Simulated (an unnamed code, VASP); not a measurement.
# Cross-check of HfO2 between VASP and the unnamed code, part 3 of 3

Wanted: the spread between two codes on one cell, functional and k mesh. The cell is taken from a series of runs on this material, whose earlier steps may have relaxed, scaled, displaced or heated it; both programs get it as it stands.

VASP 6.6.1 and the unnamed code.

So far: The structure; the unnamed code: zone-centre phonons, PBE, pair 1; VASP: zone-centre phonons, PBE, pair 1; Comparison.

### 5. VASP: zone-centre phonons, PBE, pair 2

Level of this step: PBE; plane waves and PAW (Hf_pv, O) (VASP).

Second derivatives magnify differences that forces hide, and they need a tight electronic threshold.

Contents of INCAR:

```
SYSTEM = HfO2
PREC = Accurate
ENCUT = 600
EDIFF = 1E-08
NELM = 120
ISMEAR = 0
SIGMA = 0.01
LREAL = .FALSE.
ALGO = Normal
GGA = PE
NBANDS = 17
LASPH = .TRUE.
LORBIT = 11
LWAVE = .FALSE.
LCHARG = .FALSE.
ISIF = 2
IBRION = 8
GGA_COMPAT = .FALSE.
EFERMI = MIDGAP
NELMDL = -8
KPAR = 2
```

Contents of POSCAR:

```
HfO2
1.0
    3.3499547768      0.0000000000      0.0000000000
   -1.6749773884      2.9011459382      0.0000000000
    0.0000000000      0.0000000000     28.3080000000
Hf O
1 2
Direct
    0.0000000000      0.0000000000      0.3532570298
    0.3333333333      0.6666666667      0.3859298814
    0.6666666667      0.3333333333      0.3205841782
```

Contents of KPOINTS:

```
Automatic mesh
0
Gamma
9 9 1
0 0 0
```

Potentials, in the order of the species: Hf_pv and O (PBE family, release 64).

On the command line:

```bash
> mpirun -np 2 vasp_std
```

Numbers of over 12 decimals in the logs are rounded to 6 here.

What it wrote:

```text
[... set-up lines as in an earlier step ...]
 entering main loop
       N       E                     dE             d eps       ncg     rms          rms(c)
DAV:   1     0.156727345605E+03    0.15673E+03   -0.10616E+04   504   0.106E+03
DAV:   2    -0.952312915638E+01   -0.16625E+03   -0.15930E+03   563   0.217E+02
DAV:   3    -0.351833046147E+02   -0.25660E+02   -0.25581E+02   488   0.879E+01
DAV:   4    -0.356579022006E+02   -0.47460E+00   -0.47350E+00   606   0.136E+01
[...]
DAV:  28    -0.297161238640E+02   -0.21490E-07    0.11223E-10   441   0.453E-05    0.369E-05
DAV:  29    -0.297161238753E+02   -0.11324E-07    0.18436E-10   368   0.387E-05    0.144E-06
DAV:  30    -0.297161238790E+02   -0.37408E-08    0.23084E-10   422   0.173E-05
   1 F= -.29716124E+02 E0= -.29716124E+02  d E =0.000000E+00
 Linear response reoptimize wavefunctions to high precision
DAV:   1    -0.297161238789E+02    0.75488E-10    0.22210E-10   387   0.874E-06
 Linear response DOF=           4
 Linear response progress:
  Degree of freedom:   1/  4
[...]
RMM:  13    -0.364012218028E+00   -0.22423E-07    0.83324E-08  2718   0.523E-05    0.102E-05
RMM:  14    -0.364012245381E+00   -0.27352E-07   -0.53327E-09  2532   0.501E-05    0.814E-06
RMM:  15    -0.364012237596E+00    0.77844E-08    0.59192E-08  2516   0.491E-05    0.236E-06
 first order change of Fermi-energy   0.51455E-04
 force on displaced ion       2 direction 1 :  -7.707   0.003   0.003
 Linear response progress:
  Degree of freedom:   4/  4
       N       E                     dE             d eps       ncg     rms          rms(c)
RMM:   1    -0.396442019239E+00   -0.39644E+00    0.28081E-01   920   0.371E+00
RMM:   2    -0.391483819773E+00    0.49582E-02   -0.81995E-03   667   0.569E-01    0.584E-01
RMM:   3    -0.392175275576E+00   -0.69146E-03   -0.14073E-03   702   0.206E-01    0.376E-01
RMM:   4    -0.393732738335E+00   -0.15575E-02   -0.12435E-03   673   0.207E-01    0.498E-02
[...]
RMM:  18    -0.392843347683E+00    0.78253E-07    0.95307E-08   779   0.111E-04    0.104E-05
RMM:  19    -0.392843295546E+00    0.52137E-07    0.63670E-08   772   0.756E-05    0.534E-06
RMM:  20    -0.392843285912E+00    0.96335E-08    0.91219E-08   769   0.678E-05    0.700E-06
 first order change of Fermi-energy  -0.14027E+01
 force on displaced ion       2 direction 3 :  -0.000   0.000 -13.494
 Linear response finished
```

Parts of OUTCAR (step 5):

```text
  Total       -4.0570819     -4.0570819     -0.4186405      0.0000000      0.0000000      0.0000000
  in kB      -23.6268947    -23.6268947     -2.4380024      0.0000000      0.0000000      0.0000000
  external PRESSURE =     -16.5639306 kB  Pullay stress =       0.0000000 kB

 POSITION                                       TOTAL-FORCE (eV/Angst)
 -----------------------------------------------------------------------------------
      0.00000      0.00000     10.00000         0.000000      0.000000     -0.000000
     -0.00000      1.93410     10.92490         0.000000     -0.000000     -0.180898
      1.67498      0.96705      9.07510        -0.000000      0.000000      0.180898
 -----------------------------------------------------------------------------------
    total drift:                               -0.000000     -0.000000     -0.000004

[... 2 further parts left out ...]
```

### 6. The unnamed code: zone-centre phonons, PBE, pair 2

The same cell, functional and mesh now go to the unnamed code, which takes its cutoff from its data sets.

The cell is taken from a series of runs on this material, whose earlier steps may have relaxed, scaled, displaced or heated it; both programs get it as it stands.

Contents of input.yaml:

```yaml
crystal:
  lattice:
    - [3.3499547768, 0.0, 0.0]
    - [-1.6749773884, 2.9011459382, 0.0]
    - [0.0, 0.0, 28.308]
  atoms:
    - { symbol: Hf, position: [0.0, 0.0, 0.3532570298] }
    - { symbol: O, position: [0.3333333333, 0.6666666667, 0.3859298814] }
    - { symbol: O, position: [0.6666666667, 0.3333333333, 0.3205841782] }
  periodic: [true, true, false]
kpoints:
  mp_grid: { grid: [9, 9, 1] }
hamiltonian:
  xc: pbe
  pseudopotentials: { kind: paw, paw: { folder: soft_1 } }
scf:
  occupations: { method: fixed }
output:
  eigenvalues: true
phonons:
  method: dfpt
```

On the command line:

```bash
> dft run input.yaml --threads 4 --pin off --max-ram 16384MiB --backend cpu --events-out ev --progress --plain --runs-dir out
```

What it wrote:

```text
[...]
Crystal: 3 atoms, lattice volume = 275.117 Å³
Basis set: ecut = 420 eV, 5447 PW (Γ), exchange–correlation on 48×48×384 points (8 copies of the dense FFT grid, shifted against one another)
Bands: 23, of which v1, the nominal top of the filled ones, is band 19 counted from 1 (18 counted from 0)
Symmetry: 12 space group operations
[...]
k-point 2: bands = [... 15 lower, -10.2423, -8.9372, -8.3039, -7.6917, -2.6751, -1.8615, -1.8184, -0.2376]
  k-point 24: bands = [... 15 lower, -10.0345, -8.8711, -8.7348, -7.6323, -2.5078, -1.8655, -1.4455, 0.8870]
[...]
ASR residual: 8.260e-5 → 0.000e0 eV/Å²; symmetrization residual: 4.271e-6 eV/Å²
[...]
ASR residual per site (eV/Å²): 8.26e-5 5.47e-5 5.57e-5
  Γ frequencies (cm⁻¹): 0.00 0.00 0.00 200.45 200.45 485.02 485.02 491.33 509.50
[...]
[key lines of the parts left out:]
SCF converged after 13 iterations
Free energy (F): -16861.745637 eV
Fermi energy:    -7.554880 eV
```

Elapsed: 36 s, on 4 threads of Arm Neoverse V1, shared host; peak memory 0.97 GiB.

### 7. Side by side

What differs besides the data sets and the points named for the pairs above, as far as they apply: the data sets hold 38 valence electrons in the unnamed code (on its PAW soft_1 files) and 22 in VASP. Total energies have different zeros and are not compared.

Both answers:

```tsv
quantity	unnamed code	VASP	difference
optical mode 1 to 2 (cm⁻¹)	200.4	192.6	+4.06 %
optical mode 3 to 4 (cm⁻¹)	485.0	480.1	+1.02 %
optical mode 5 (cm⁻¹)	491.3	485.9	+1.12 %
optical mode 6 (cm⁻¹)	509.5	508.4	+0.21 %
```

Modes are paired by rising frequency, not by their patterns, so a pair may set unlike modes beside each other; they are those without the splitting of longitudinal modes. Where the cell holds vacuum, a pressure given here is an average over it and none of the material.

### 8. VASP: zone-centre phonons, PBE, pair 3

Second derivatives magnify differences that forces hide, and they need a tight electronic threshold.

INCAR is that of step 5.

Contents of POSCAR:

```
HfO2
1.0
    3.3824786096      0.0000000000      0.0000000000
   -1.6912393048      2.9293124036      0.0000000000
    0.0000000000      0.0000000000     28.3080000000
Hf O
1 2
Direct
    0.0000000000      0.0000000000      0.3532570298
    0.3333333333      0.6666666667      0.3854036341
    0.6666666667      0.3333333333      0.3211104255
```

KPOINTS is that of step 5.

On the command line:

```bash
> mpirun -np 2 vasp_std
```

What it wrote:

```text
[... set-up lines as in an earlier step ...]
 entering main loop
       N       E                     dE             d eps       ncg     rms          rms(c)
DAV:   1     0.141450519435E+03    0.14145E+03   -0.10459E+04   520   0.104E+03
DAV:   2    -0.116110332469E+02   -0.15306E+03   -0.14604E+03   583   0.209E+02
DAV:   3    -0.351672452926E+02   -0.23556E+02   -0.23500E+02   448   0.847E+01
DAV:   4    -0.357012351675E+02   -0.53399E+00   -0.53280E+00   620   0.140E+01
[...]
DAV:  28    -0.296350312165E+02   -0.11269E-07    0.17888E-10   482   0.438E-05    0.250E-05
DAV:  29    -0.296350312297E+02   -0.13154E-07    0.16847E-10   321   0.410E-05    0.836E-06
DAV:  30    -0.296350312354E+02   -0.57398E-08    0.24137E-10   411   0.204E-05
   1 F= -.29635031E+02 E0= -.29635031E+02  d E =0.000000E+00
 Linear response reoptimize wavefunctions to high precision
DAV:   1    -0.296350312361E+02   -0.70941E-09    0.24771E-10   405   0.112E-05
DAV:   2    -0.296350312363E+02   -0.15098E-09    0.24958E-10   398   0.246E-06
[...]
RMM:  13    -0.364049420182E+00   -0.38131E-07    0.37294E-08  2754   0.251E-05    0.882E-06
RMM:  14    -0.364049439092E+00   -0.18910E-07   -0.35913E-08  2517   0.216E-05    0.379E-06
RMM:  15    -0.364049435468E+00    0.36241E-08    0.23306E-08  2436   0.207E-05    0.286E-06
 first order change of Fermi-energy   0.54766E-04
 force on displaced ion       2 direction 1 :  -7.263   0.002   0.002
 Linear response progress:
  Degree of freedom:   4/  4
       N       E                     dE             d eps       ncg     rms          rms(c)
RMM:   1    -0.395294485649E+00   -0.39529E+00    0.28141E-01   918   0.369E+00
RMM:   2    -0.390700730138E+00    0.45938E-02   -0.80349E-03   664   0.557E-01    0.555E-01
RMM:   3    -0.391401350945E+00   -0.70062E-03   -0.13910E-03   702   0.203E-01    0.359E-01
RMM:   4    -0.392933185767E+00   -0.15318E-02   -0.12091E-03   672   0.203E-01    0.481E-02
[...]
RMM:  26    -0.392067910746E+00    0.29441E-09    0.28206E-07   622   0.243E-05    0.112E-07
RMM:  27    -0.392067911324E+00   -0.57732E-09    0.24521E-07   587   0.242E-05    0.102E-07
RMM:  28    -0.392067911129E+00    0.19501E-09    0.30561E-07   630   0.243E-05    0.379E-08
 first order change of Fermi-energy  -0.14007E+01
 force on displaced ion       2 direction 3 :   0.000  -0.000 -13.007
 Linear response finished
```

From OUTCAR (step 8):

```text
  Total       -5.0478109     -5.0478109     -0.3965178      0.0000000     -0.0000000     -0.0000000
  in kB      -28.8339224    -28.8339224     -2.2649744      0.0000000     -0.0000000     -0.0000000
  external PRESSURE =     -19.9776064 kB  Pullay stress =       0.0000000 kB

 POSITION                                       TOTAL-FORCE (eV/Angst)
 -----------------------------------------------------------------------------------
      0.00000      0.00000     10.00000         0.000000      0.000000      0.000000
     -0.00000      1.95287     10.91001        -0.000000     -0.000000     -0.171510
      1.69124      0.97644      9.08999         0.000000     -0.000000      0.171510
 -----------------------------------------------------------------------------------
    total drift:                               -0.000000     -0.000000      0.000021

[... 1 part as in an earlier step ...]

[... 1 further part left out ...]
```

### 9. The unnamed code: zone-centre phonons, PBE, pair 3

The same cell, functional and mesh now go to the unnamed code, which takes its cutoff from its data sets.

The cell is taken from a series of runs on this material, whose earlier steps may have relaxed, scaled, displaced or heated it; both programs get it as it stands.

input.yaml, the sections that differ from step 6:

```yaml
crystal:
  lattice:
    - [3.3824786096, 0.0, 0.0]
    - [-1.6912393048, 2.9293124036, 0.0]
    - [0.0, 0.0, 28.308]
  atoms:
    - { symbol: Hf, position: [0.0, 0.0, 0.3532570298] }
    - { symbol: O, position: [0.3333333333, 0.6666666667, 0.3854036341] }
    - { symbol: O, position: [0.6666666667, 0.3333333333, 0.3211104255] }
  periodic: [true, true, false]
# kpoints, hamiltonian, scf, output, phonons: as in step 6
```

On the command line:

```bash
> dft run input.yaml --threads 4 --pin off --max-ram 16384MiB --backend cpu --events-out ev --progress --plain --runs-dir out
```

What it wrote:

```text
[...]
Crystal: 3 atoms, lattice volume = 280.485 Å³
Basis set: ecut = 420 eV, 5507 PW (Γ), exchange–correlation on 48×48×384 points (8 copies of the dense FFT grid, shifted against one another)
Bands: 23, of which v1, the nominal top of the filled ones, is band 19 counted from 1 (18 counted from 0)
Symmetry: 12 space group operations
[...]
k-point 2: bands = [... 15 lower, -10.1077, -8.7956, -8.2102, -7.6073, -2.6450, -1.9000, -1.8884, -0.2571]
  k-point 24: bands = [... 15 lower, -9.9509, -8.7448, -8.6003, -7.5183, -2.5540, -1.8347, -1.5213, 0.7964]
[...]
ASR residual: 1.960e-4 → 0.000e0 eV/Å²; symmetrization residual: 8.120e-6 eV/Å²
[...]
ASR residual per site (eV/Å²): 1.46e-5 1.89e-4 1.96e-4
  Γ frequencies (cm⁻¹): 0.00 0.00 0.00 177.27 177.27 477.95 477.95 481.64 499.92
[...]
[key lines of the parts left out:]
SCF converged after 14 iterations
Free energy (F): -16861.673745 eV
Fermi energy:    -7.458679 eV
```

The job ended after 36 s (4 threads of Arm Neoverse V1, shared host; peak memory 0.98 GiB).

### 10. Comparison

What differs besides the data sets and the points named for the pairs above, as far as they apply: the data sets hold 38 valence electrons in the unnamed code (on its PAW soft_1 files) and 22 in VASP. Total energies have different zeros and are not compared.

Compared:

```tsv
quantity	unnamed code	VASP	difference
optical mode 1 to 2 (cm⁻¹)	177.3	167.2	+6.01 %
optical mode 3 to 4 (cm⁻¹)	477.9	472.4	+1.17 %
optical mode 5 (cm⁻¹)	481.6	476.6	+1.07 %
optical mode 6 (cm⁻¹)	499.9	499.5	+0.08 %
```

Modes are paired by rising frequency, not by their patterns, so a pair may set unlike modes beside each other; they are those without the splitting of longitudinal modes. Where the cell holds vacuum, a pressure given here is an average over it and none of the material.

### 11. Outcome

- r.m.s. difference of the optical zone-centre modes, each program's sorted by frequency (zone-centre phonons, PBE, pair 1): 5.8 cm⁻¹
- difference in optical mode 1 (zone-centre phonons, PBE, pair 1): +5.3 %
- r.m.s. difference of the optical zone-centre modes, each program's sorted by frequency (zone-centre phonons, PBE, pair 2): 5.8 cm⁻¹
- difference in optical mode 1 to 2 (zone-centre phonons, PBE, pair 2): +4.1 %
- r.m.s. difference of the optical zone-centre modes, each program's sorted by frequency (zone-centre phonons, PBE, pair 3): 6.9 cm⁻¹
- difference in optical mode 1 to 2 (zone-centre phonons, PBE, pair 3): +6.0 %

What this shows: The r.m.s. difference of the optical zone-centre modes, each program's sorted by frequency is 5.8 cm⁻¹ (zone-centre phonons, PBE, pair 1). The data sets hold unlike numbers of valence electrons (38 in the unnamed code and 22 in VASP), so part of the differences may come from the potentials. Among the rows given in per cent, the largest difference of the zone-centre phonons, PBE, pair 1 pair is in optical mode 1, +5.3 %. Among the rows given in per cent, the largest difference of the zone-centre phonons, PBE, pair 2 pair is in optical mode 1 to 2, +4.1 %. Among the rows given in per cent, the largest difference of the zone-centre phonons, PBE, pair 3 pair is in optical mode 1 to 2, +6.0 %. How closely two codes agree says nothing of how well the functional describes the real material.

[Lines on the potential files, build, host, timing and source positions are cut from VASP's logs without a mark.]

[Logs are printed without paths, hosts, clocks, repeated set-up lines and the standing remarks that a program may print on its own settings, such as how far it seeks lower states.]

[Hosts, paths, dates, database ids (printed as entryN), source tags and the programs' standing remarks are cut or masked in the printed files.]

[VASP runs that did not converge can be left out without a line of their own.]
